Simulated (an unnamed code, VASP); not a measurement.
# Cross-check of Si6HCl between VASP and the unnamed code

One calculation is typed for both programs; each brings its own data sets. How far apart do they land? The cell is taken from a series of runs on this material, whose earlier steps may have relaxed, scaled, displaced or heated it; both programs get it as it stands.

Main program and level: unnamed code; plane waves, with VASP 6.6.1 beside it; PBE.

## (1) The starting structure

The cell holds 32 atoms: 4 Cl, 24 Si and 4 H. Its edges and angles: a = 7.679 Å, b = 7.679 Å, c = 24.594 Å, α = 90.0°, β = 90.0°, γ = 60.0°. It derives from Si. As first built, before any earlier steps moved the atoms or strained the cell (in the runner's words): kind terminated face; group Cl; share_of_top_atoms 1; rest H; oxygen_in_back_bonds 0; lower_face H. Vacuum lies along c.

As a file:

```xyz
32
Lattice="7.6792 0.0000 0.0000 3.8396 6.6504 0.0000 0.0000 0.0000 24.5938" Properties=species:S:1:pos:R:3
Cl    0.0000    0.0000   17.6263
Cl    3.8396    0.0000   17.6263
Cl    1.9198    3.3252   17.6263
Cl    5.7594    3.3252   17.6263
Si    0.0000    0.0000   15.5514
Si    3.8396    0.0000   15.5514
Si    1.9198    3.3252   15.5514
Si    5.7594    3.3252   15.5514
Si    7.6792    2.2168   14.7702
Si    3.8396    2.2168   14.7702
Si    9.5990    5.5420   14.7702
Si    5.7594    5.5420   14.7702
Si    7.6792    2.2168   12.4038
Si    3.8396    2.2168   12.4038
Si    9.5990    5.5420   12.4038
Si    5.7594    5.5420   12.4038
Si    1.9198    1.1084   11.6037
Si    5.7594    1.1084   11.6037
Si    3.8396    4.4336   11.6037
Si    7.6792    4.4336   11.6037
Si    1.9198    1.1084    9.2438
Si    5.7594    1.1084    9.2438
Si    3.8396    4.4336    9.2438
Si    7.6792    4.4336    9.2438
Si    0.0000    0.0000    8.4600
Si    3.8396    0.0000    8.4600
Si    1.9198    3.3252    8.4600
Si    5.7594    3.3252    8.4600
H     0.0000    0.0000    7.0000
H     3.8396    0.0000    7.0000
H     1.9198    3.3252    7.0000
H     5.7594    3.3252    7.0000
```

## (2) VASP: single point, PBE

A single point takes one fixed geometry, so differences don't come from the geometry; what else differs is listed under the comparison.

Lines of VASP's logs that name or quote its potential files are left out.

The input, INCAR:

```
SYSTEM = Si6HCl
PREC = Accurate
ENCUT = 400
EDIFF = 1E-06
NELM = 120
ISMEAR = -1
SIGMA = 0.02
LREAL = Auto
ALGO = Normal
GGA = PE
NBANDS = 88
LORBIT = 11
LWAVE = .FALSE.
LCHARG = .FALSE.
ISIF = 2
LDIPOL = .TRUE.
IDIPOL = 3
DIPOL = 0.5 0.5 0.489
LVHAR = .TRUE.
LASPH = .TRUE.
GGA_COMPAT = .FALSE.
EFERMI = MIDGAP
NELMDL = -8
KPAR = 4
```

The input, POSCAR:

```
Si6HCl
1.0
    7.6791796437      0.0000000000      0.0000000000
    3.8395898218      6.6503646517      0.0000000000
    0.0000000000      0.0000000000     24.5937769138
Cl Si H
4 24 4
Direct
    0.0000000000      0.0000000000      0.7166974054
    0.5000000000      0.0000000000      0.7166974054
    0.0000000000      0.5000000000      0.7166974054
    0.5000000000      0.5000000000      0.7166974054
    0.0000000000      0.0000000000      0.6323314775
    0.5000000000      0.0000000000      0.6323314775
    0.0000000000      0.5000000000      0.6323314775
    0.5000000000      0.5000000000      0.6323314775
    0.8333333333      0.3333333333      0.6005676334
    0.3333333333      0.3333333333      0.6005676334
    0.8333333333      0.8333333333      0.6005676334
    0.3333333333      0.8333333333      0.6005676334
    0.8333333333      0.3333333333      0.5043453093
    0.3333333333      0.3333333333      0.5043453093
    0.8333333333      0.8333333333      0.5043453093
    0.3333333333      0.8333333333      0.5043453093
    0.1666666667      0.1666666667      0.4718162087
    0.6666666667      0.1666666667      0.4718162087
    0.1666666667      0.6666666667      0.4718162087
    0.6666666667      0.6666666667      0.4718162087
    0.1666666667      0.1666666667      0.3758573980
    0.6666666667      0.1666666667      0.3758573980
    0.1666666667      0.6666666667      0.3758573980
    0.6666666667      0.6666666667      0.3758573980
    0.0000000000      0.0000000000      0.3439894580
    0.5000000000      0.0000000000      0.3439894580
    0.0000000000      0.5000000000      0.3439894580
    0.5000000000      0.5000000000      0.3439894580
    0.0000000000      0.0000000000      0.2846248470
    0.5000000000      0.0000000000      0.2846248470
    0.0000000000      0.5000000000      0.2846248470
    0.5000000000      0.5000000000      0.2846248470
```

The input, KPOINTS:

```
Automatic mesh
0
Gamma
3 3 1
0 0 0
```

Potentials, in the order of the species: Cl, Si and H (PBE family, release 64).

Launch:

```bash
$ mpirun -np 4 vasp_std
```

Numbers of over 12 decimals in the logs are rounded to 6 here.

The program printed:

```text
[banner, memory and clock lines left out]
running    4 mpi-ranks, on    1 nodes
[...]
LDA part: xc-table for (Slater+PW92), standard interpolation
 POSCAR, INCAR and KPOINTS ok, starting setup
[...]
entering main loop
       N       E                     dE             d eps       ncg     rms          rms(c)
DAV:   1     0.629822090866E+03    0.62982E+03   -0.38607E+04   528   0.900E+02
DAV:   2    -0.679807933079E+02   -0.69780E+03   -0.66927E+03   720   0.190E+02
DAV:   3    -0.155297141260E+03   -0.87316E+02   -0.85775E+02   608   0.646E+01
DAV:   4    -0.159618997210E+03   -0.43219E+01   -0.42961E+01   744   0.163E+01
[...]
DAV:  30    -0.155933547021E+03   -0.22871E-05   -0.87550E-08   424   0.970E-04    0.162E-03
DAV:  31    -0.155933550052E+03   -0.30309E-05   -0.15778E-07   424   0.866E-04    0.620E-04
DAV:  32    -0.155933550611E+03   -0.55883E-06   -0.49766E-08   392   0.844E-04
   1 F= -.15593355E+03 E0= -.15593355E+03  d E =-.417265E-11
```

Parts of OUTCAR (step 2):

```text
  Total        6.7191963      6.7191963      3.4720294     -0.0000000      0.0000000      0.0000000
  in kB        8.5712151      8.5712151      4.4290283     -0.0000000      0.0000000      0.0000000
  external PRESSURE =       7.1904862 kB  Pullay stress =       0.0000000 kB

 POSITION                                       TOTAL-FORCE (eV/Angst)
 -----------------------------------------------------------------------------------
      0.00000      0.00000     17.62630        -0.000000      0.000000     -0.042464
      3.83959      0.00000     17.62630        -0.000000     -0.000000     -0.042464
      1.91979      3.32518     17.62630        -0.000000      0.000000     -0.042464
      5.75938      3.32518     17.62630        -0.000000     -0.000000     -0.042464
      0.00000      0.00000     15.55142         0.000000      0.000000      0.037649
      3.83959      0.00000     15.55142        -0.000000      0.000000      0.037649
      1.91979      3.32518     15.55142        -0.000000      0.000000      0.037649
      5.75938      3.32518     15.55142         0.000000      0.000000      0.037649
      7.67918      2.21679     14.77023         0.000000     -0.000000      0.005913
      3.83959      2.21679     14.77023        -0.000000     -0.000000      0.005913
      9.59897      5.54197     14.77023         0.000000      0.000000      0.005913
      5.75938      5.54197     14.77023         0.000000     -0.000000      0.005913
      7.67918      2.21679     12.40376        -0.000000     -0.000000     -0.010998
      3.83959      2.21679     12.40376         0.000000      0.000000     -0.010998
[...]
-----------------------------------------------------------------------------------
    total drift:                                0.000001      0.000000     -0.000434

  FREE ENERGIE OF THE ION-ELECTRON SYSTEM (eV)
  ---------------------------------------------------
  free  energy   TOTEN  =      -155.9335506106 eV

  energy  without entropy=     -155.9335506106  energy(sigma->0) =     -155.93355061

[... 3 further parts left out ...]
[key lines of the parts left out:]
E-fermi :   0.1628
```

(Part 1 of 2 ends here.)

[Lines on the potential files, build, host, timing and source positions are cut from VASP's logs without a mark.]

[Logs are printed without paths, hosts, clocks, repeated set-up lines and the standing remarks that a program may print on its own settings, such as how far it seeks lower states.]

[Hosts, paths, dates, database ids (printed as entryN), source tags and the programs' standing remarks are cut or masked in the printed files.]

[VASP runs that did not converge can be left out without a line of their own.]
